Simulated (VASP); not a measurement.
# ScB2 (Fm-3m) in VASP: notebook, part 2 of 4

VASP 6.6.1.

## Step 3: Relaxation of cell and atoms, r2SCAN

This run uses another cell than the first one, of 10.61 Å³/atom.

POSCAR

```
ScB2
1.0
    0.0000000000      2.5150000000      2.5150000000
    2.5150000000      0.0000000000      2.5150000000
    2.5150000000      2.5150000000      0.0000000000
Sc B
1 2
Direct
    0.0000000000      0.0000000000      0.0000000000
    0.2500000000      0.2500000000      0.2500000000
    0.7500000000      0.7500000000      0.7500000000
```

INCAR.step1

```
SYSTEM = ScB2
PREC     = Accurate       ! precision mode
ENCUT    = 550            ! plane-wave cutoff, eV
ISMEAR   = -1             ! smearing method
SIGMA    = 0.1            ! smearing width, eV
LREAL    = .FALSE.        ! projectors in reciprocal space
LASPH    = .TRUE.         ! aspherical terms in the spheres
NELM     = 120            ! most SCF steps
GGA      = PE             ! functional
ALGO     = Normal         ! electronic algorithm
EDIFF    = 1E-5           ! SCF threshold, eV
LWAVE    = .TRUE.         ! write WAVECAR
LCHARG   = .FALSE.        ! write CHGCAR
GGA_COMPAT= .FALSE.      
IBRION   = 2              ! ionic algorithm
ISIF     = 3              ! what is computed and relaxed
EDIFFG   = -0.005         ! ionic threshold
NELMIN   = 4            
NSW      = 100            ! ionic steps
```

INCAR.step2

```
SYSTEM = ScB2
PREC     = Accurate       ! precision mode
ENCUT    = 550            ! plane-wave cutoff, eV
EDIFF    = 1E-7           ! SCF threshold, eV
ISMEAR   = -1             ! smearing method
SIGMA    = 0.1            ! smearing width, eV
LREAL    = .FALSE.        ! projectors in reciprocal space
LASPH    = .TRUE.         ! aspherical terms in the spheres
NELM     = 120            ! most SCF steps
ALGO     = Normal         ! electronic algorithm
ISIF     = 3              ! what is computed and relaxed
LWAVE    = .FALSE.        ! write WAVECAR
LCHARG   = .FALSE.        ! write CHGCAR
METAGGA  = R2SCAN         ! meta-GGA
LMIXTAU  = .TRUE.       
IBRION   = 2              ! ionic algorithm
NSW      = 60             ! ionic steps
EDIFFG   = -0.02          ! ionic threshold
ISTART   = 1            
GGA_COMPAT= .FALSE.      
NELMIN   = 4
```

KPOINTS

```
Automatic mesh
0
G
  9 9 9
  0 0 0
```

Potentials or basis: VASP PAW PBE potentials, release 64 (Sc_sv, B).

On the command line:

```bash
$ cat potpaw_PBE.64/Sc_sv/POTCAR potpaw_PBE.64/B/POTCAR > POTCAR
$ cp INCAR.step1 INCAR
$ mpirun -np 1 vasp_std > vasp.out
$ cp INCAR.step2 INCAR
$ mpirun -np 1 vasp_std > vasp.out
```

Run time: 4.8 min. Hardware: 1 thread of Intel Xeon Platinum 8259CL at 2.50GHz (Skylake/Cascade Lake), shared host; peak memory 0.18 GiB.

The run converged. Its results:

* Free energy: -23.1434 eV
* Relaxed volume: 13.25 Å³/atom
* Relaxed cell: a = 3.831 Å, b = 3.831 Å, c = 3.831 Å, α = 60.00°, β = 60.00°, γ = 60.00°
* Space group after relaxing (to 0.1 Å): Fm-3m (No. 225)
* Energy gained by relaxing: 240.5 meV/atom
* Ionic steps: 3
* Pressure after relaxing: 0.2 GPa
* Band gap on the k mesh: zero (an odd number of electrons rules out a gap without spin polarisation)

The path:
```
step  energy change (eV)  largest force (eV/Å)  pressure (GPa)  volume (Å³)
   1              0.0000                0.0000           34.31        31.82
   2             -0.6308                0.0000           -7.50        43.46
   3             -0.7216                0.0000            0.22        39.75
```

Final structure:
```yaml
crystal:
  lattice:
    - [0.00000, 2.70886, 2.70886]
    - [2.70886, 0.00000, 2.70886]
    - [2.70886, 2.70886, 0.00000]
  atoms:
    - { symbol: Sc, position: [0.00000, 0.00000, 0.00000] }
    - { symbol: B, position: [0.25000, 0.25000, 0.25000] }
    - { symbol: B, position: [0.75000, 0.75000, 0.75000] }
```

Levels at points of the mesh, in eV from the Fermi level:
| k point | band 4 | band 5 | band 6 | band 7 | band 8 | band 9 | band 10 | band 11 | band 12 |
| --- | --- | --- | --- | --- | --- | --- | --- | --- | --- |
| (0.00, 0.00, 0.00) | -27.73 | -9.96 | -2.21 | -2.21 | -2.21 | -0.23 | 3.37 | 3.37 | 5.04 |

Caveat: the volume moved by over 15 % at a fixed basis, so the end points are rough; the PAW data sets were made with another functional, which shifts forces and pressure a little; an odd number of electrons without spin polarisation forces a metal; a magnetic or distorted state may lie lower.

## Step 4: Relaxation of cell and atoms, r2SCAN, target pressure 20 GPa, at which the enthalpy is minimised

This run uses another cell than the first one, of 10.61 Å³/atom.

POSCAR is that of step 3.

INCAR.step1

```
SYSTEM = ScB2
PREC = Accurate
ENCUT = 550
ISMEAR = -1
SIGMA = 0.1
LREAL = .FALSE.
LASPH = .TRUE.
NELM = 120
GGA = PE
ALGO = Normal
EDIFF = 1E-5
LWAVE = .TRUE.
LCHARG = .FALSE.
GGA_COMPAT = .FALSE.
IBRION = 2
ISIF = 3
EDIFFG = -0.005
NELMIN = 4
NSW = 100
```

INCAR.step2

```
SYSTEM = ScB2
PREC = Accurate
ENCUT = 550
EDIFF = 1E-7
ISMEAR = -1
SIGMA = 0.1
LREAL = .FALSE.
LASPH = .TRUE.
NELM = 120
ALGO = Normal
ISIF = 3
LWAVE = .FALSE.
LCHARG = .FALSE.
METAGGA = R2SCAN
LMIXTAU = .TRUE.
IBRION = 2
NSW = 60
EDIFFG = -0.02
PSTRESS = 200.0
ISTART = 1
GGA_COMPAT = .FALSE.
NELMIN = 4
```

KPOINTS

```
regular mesh
0
G
  9 9 9
  0 0 0
```

Potentials or basis: VASP PAW PBE potentials, release 64 (Sc_sv, B).

On the command line:

```bash
$ cat potpaw_PBE.64/Sc_sv/POTCAR potpaw_PBE.64/B/POTCAR > POTCAR
$ cp INCAR.step1 INCAR
$ mpirun -np 1 vasp_std > vasp.out
$ cp INCAR.step2 INCAR
$ mpirun -np 1 vasp_std > vasp.out
```

OUTCAR:

```text
SYSTEM = ScB2
   PREC = Accurate
   ENCUT = 550
   EDIFF = 1E-7
   ISMEAR = -1
   LREAL = .FALSE.
   LASPH = .TRUE.
   NELM = 120
   ISIF = 3
   METAGGA = R2SCAN
   IBRION = 2
   NSW = 60
   EDIFFG = -0.02
   PSTRESS = 200.0
   ISTART = 1
   NELMIN = 4

 ion  position               nearest neighbor table
   1  0.000  0.000  0.000-   3 2.18   3 2.18   3 2.18   2 2.18   3 2.18   2 2.18   2 2.18   2 2.18

   2  0.250  0.250  0.250-   1 2.18   1 2.18   1 2.18   1 2.18
   3  0.750  0.750  0.750-   1 2.18   1 2.18   1 2.18   1 2.18

  LATTYP: Found a face centered cubic cell.
 ALAT       =     5.0300000000

  Lattice vectors:

 A1 = (   0.0000000000,   2.5150000000,   2.5150000000)
 A2 = (   2.5150000000,   0.0000000000,   2.5150000000)
 A3 = (   2.5150000000,   2.5150000000,   0.0000000000)

Analysis of symmetry for initial positions (statically):
=====================================================================
 Subroutine PRICEL returns:
 Original cell was already a primitive cell.

 Routine SETGRP: Setting up the symmetry group for a
 face centered cubic supercell.

 Subroutine GETGRP returns: Found 48 space group operations
 (whereof 48 operations were pure point group operations)
 out of a pool of 48 trial point group operations.

The static configuration has the point symmetry O_h .

Analysis of symmetry for dynamics (positions and initial velocities):
=====================================================================
 Subroutine PRICEL returns:
 Original cell was already a primitive cell.

 Routine SETGRP: Setting up the symmetry group for a
 face centered cubic supercell.

 Subroutine GETGRP returns: Found 48 space group operations
 (whereof 48 operations were pure point group operations)
 out of a pool of 48 trial point group operations.

The dynamic configuration has the point symmetry O_h .

 Subroutine INISYM returns: Found 48 space group operations
[... 133 lines left out ...]
  volume of cell :       31.82
 maximum number of plane-waves:       944
   NGX = 13   NGY = 13   NGZ = 13

--------------------------------------- Ionic step        1  -------------------------------------------

 number of electron      17.0000000 magnetization

 Free energy of the ion-electron system (eV)
  ---------------------------------------------------
  ext. energy  EPLUGINS =         0.00000000
  ---------------------------------------------------
  free energy    TOTEN  =       -22.42182612 eV

  energy without entropy =      -22.39228829  energy(sigma->0) =      -22.40705720

------------------------ aborting loop because EDIFF is reached ----------------------------------------

  FORCE on cell =-STRESS in cart. coord.  units (eV):
  Direction    XX          YY          ZZ          XY          YZ          ZX
  --------------------------------------------------------------------------------------
  -------------------------------------------------------------------------------------
  Total        6.8132938      6.8132938      6.8132938      0.0000000      0.0000000     -0.0000000
  in kB      343.1023833    343.1023833    343.1023833      0.0000000      0.0000000     -0.0000000
  external PRESSURE =     143.1023833 kB  Pullay stress =     200.0000000 kB
[... 65 lines left out ...]
--------------------------------------- Ionic step        3  -------------------------------------------

 number of electron      17.0000002 magnetization

 Free energy of the ion-electron system (eV)
  ---------------------------------------------------
  ext. energy  EPLUGINS =         0.00000000
  ---------------------------------------------------
  free energy    TOTEN  =       -22.83739009 eV

  energy without entropy =      -22.80658334  energy(sigma->0) =      -22.82198672

 E-fermi :   4.6435     XC(G=0): -12.0203

 val. band max:        4.5484788918   @ k =   0.2222   0.2222   0.0000
 cond. band min:       4.7306941140   @ k =  -0.4444   0.2222   0.1111
 fundamental gap:      0.1822152222
 Fermi energy:         4.6434625791

 k-point     1 :       0.0000    0.0000    0.0000
  band No.  band energies     occupation
      1     -44.7994      2.00000
      2     -22.5732      2.00000
      3     -22.5732      2.00000
      4     -22.5732      2.00000
      5      -5.9187      2.00000
      6       1.9828      2.00000
      7       1.9828      2.00000
      8       1.9828      2.00000
      9       5.3952      0.00109
     10       8.2851      0.00000
     11       8.2851      0.00000
     12      10.2755      0.00000
[... 331 lines left out ...]
 k-point    24 :       0.4444    0.4444    0.0000
  band No.  band energies     occupation
      1     -44.7686      2.00000
      2     -22.8309      2.00000
      3     -22.6767      2.00000
      4     -22.6767      2.00000
      5      -1.8940      2.00000
      6      -0.6401      2.00000
      7       0.3570      2.00000
      8       3.5362      1.99997
      9       3.5362      1.99997
     10       7.3697      0.00000
     11       7.3697      0.00000
     12       9.4048      0.00000

 [... further k-points ...]

------------------------ aborting loop because EDIFF is reached ----------------------------------------

  FORCE on cell =-STRESS in cart. coord.  units (eV):
  Direction    XX          YY          ZZ          XY          YZ          ZX
  --------------------------------------------------------------------------------------
  -------------------------------------------------------------------------------------
  Total        4.2661971      4.2661971      4.2661971      0.0000000      0.0000000      0.0000000
  in kB      199.2481848    199.2481848    199.2481848      0.0000000      0.0000000      0.0000000
  external PRESSURE =      -0.7518152 kB  Pullay stress =     200.0000000 kB
[... 22 lines left out ...]
  energy  without entropy=      -22.8065833408  energy(sigma->0) =      -22.82198672

  enthalpy is  TOTEN    =       -18.5550955161 eV   P V=        4.2822945765

 reached required accuracy - stopping structural energy minimisation
```

OSZICAR.step1:

```text
N       E                     dE             d eps       ncg     rms          rms(c)
DAV:   1     0.124748066881E+03    0.12475E+03   -0.79276E+03   848   0.149E+03
DAV:   2    -0.927106603170E+01   -0.13402E+03   -0.13060E+03   856   0.429E+02
DAV:   3    -0.170453266062E+02   -0.77743E+01   -0.73038E+01  1368   0.939E+01
[... 53 lines left out ...]
       N       E                     dE             d eps       ncg     rms          rms(c)
DAV:   1    -0.167519327550E+02   -0.51398E-04   -0.13151E-03   920   0.654E-01    0.595E-02
DAV:   2    -0.167518936383E+02    0.39117E-04   -0.12954E-04  1300   0.207E-01    0.133E-02
DAV:   3    -0.167518900663E+02    0.35721E-05   -0.55270E-06   424   0.451E-02    0.767E-03
DAV:   4    -0.167518891991E+02    0.86721E-06   -0.29284E-06   440   0.186E-02
   7 F= -.16751889E+02 E0= -.16732868E+02  d E =-.604928E-04
```

Run time: 4.6 min. Hardware: 1 thread of Intel Xeon Platinum 8259CL at 2.50GHz (Skylake/Cascade Lake), shared host; peak memory 0.18 GiB.

Results:

| Item | Value |
| --- | --- |
| Free energy | -22.8374 eV |
| Relaxed volume | 11.43 Å³/atom |
| Relaxed cell | a = 3.647 Å, b = 3.647 Å, c = 3.647 Å, α = 60.00°, β = 60.00°, γ = 60.00° |
| Space group after relaxing (to 0.1 Å) | Fm-3m (No. 225) |
| Energy change on relaxing (the run minimises the enthalpy) | -138.5 meV/atom |
| Ionic steps | 3 |
| Pressure after relaxing | 19.9 GPa |
| Band gap on the k mesh | zero (an odd number of electrons rules out a gap without spin polarisation) |

Step by step:
```csv
step,energy change (eV),largest force (eV/Å),pressure (GPa),volume (Å³)
1,0.0000,0.0000,34.31,31.82
2,-0.6124,0.0000,10.85,36.38
3,-0.4156,0.0000,19.92,34.30
```

Final structure:
```
CELL_PARAMETERS angstrom
0.00000 2.57895 2.57895
2.57895 0.00000 2.57895
2.57895 2.57895 0.00000
ATOMIC_POSITIONS crystal
Sc 0.00000 0.00000 0.00000
B 0.25000 0.25000 0.25000
B 0.75000 0.75000 0.75000
```

Levels at points of the mesh, in eV from the Fermi level:
| k point | band 5 | band 6 | band 7 | band 8 | band 9 | band 10 | band 11 | band 12 |
| --- | --- | --- | --- | --- | --- | --- | --- | --- |
| (0.00, 0.00, 0.00) | -10.56 | -2.66 | -2.66 | -2.66 | 0.75 | 3.64 | 3.64 | 5.63 |

Caveat: the cell is relaxed towards a set pressure, so the run minimises the enthalpy, not the energy; the PAW data sets were made with another functional, which shifts forces and pressure a little; an odd number of electrons without spin polarisation forces a metal; a magnetic or distorted state may lie lower.

(Continued in part 3 of 4.)

The gap in the log of VASP goes by the Fermi energy; the results here count the filled bands.